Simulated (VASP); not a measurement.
Consider the following.

```
Cs
1.0
   -1.84748     1.84748     1.84748
    1.84748    -1.84748     1.84748
    1.84748     1.84748    -1.84748
Cs
1
Direct
  0.00000   0.00000   0.00000
```

Method: PBEsol GGA, VASP's PBE PAW potentials (set 64) (plane waves; VASP). Numerical set-up: 500 eV cut-off, 14×14×14 Γ-centred mesh, first-order Methfessel-Paxton smearing of 0.10 eV, potentials Cs_sv.

Energy and stress use the plane-wave basis of the starting cell.

### Question
The ions, cell shape and volume at an external pressure of 45.0 GPa are relaxed. Give the cell that the relaxation ends in.

### Answer

```
Cs
1.0
   -1.79006     1.79006     1.79006
    1.79006    -1.79006     1.79006
    1.79006     1.79006    -1.79006
Cs
1
Direct
  0.00000   0.00000   0.00000
```
Space group Im-3m (229), at a tolerance of 0.03 Å.

### Question
How do energy and volume change from the first to the last step?

### Answer
The energy (σ→0) changes by +525.7 meV/atom and the volume by -9.0 %, in 5 ionic steps.

The crystal is Cs in the bcc structure, which is hypothetical at this pressure: real caesium leaves bcc at far lower pressures and takes other structures. This run relaxes it under an external pressure of 45 GPa. Symmetry was kept, so distortions that lower it aren't found.
